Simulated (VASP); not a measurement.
Consider the following.

```
EuS
1.0
    0.00000     3.04666     2.98392
    2.96502     0.00000     2.98392
    2.96502     3.04666     0.00000
Eu S
1 1
Direct
  0.00000   0.00000   0.00000
  0.48397   0.51603   0.51603
```

These are SCAN meta-GGA, VASP's PBE PAW potentials (set 64) (plane waves; VASP 6.6.1) values and carry that method's errors. Settings: 400 eV cut-off, 7×7×7 Γ-centred mesh, Gaussian smearing of 0.050 eV, potentials Eu_2 S.

The 4f electrons are frozen in the core of the lanthanide potential, so 4f levels, which can set the real gap, and their magnetism are missing.

Problem. What does the run give for the energy per atom (σ→0), pressure, largest force?

Solution. 
```
Quantity                        Result
---------------------  ---------------
energy per atom (σ→0)  -28.487 eV/atom
pressure                     -4.44 GPa
largest force               0.227 eV/Å
```

The absolute energy has meaning only against runs of the same code, potentials and settings.

The compound is EuS in the rock salt structure. The cell was not relaxed at this level, atoms are displaced from their ideal sites. The run is one of a series of settings (GGA removed, LMIXTAU = .TRUE., METAGGA = SCAN against the base run), some of them coarse on purpose.
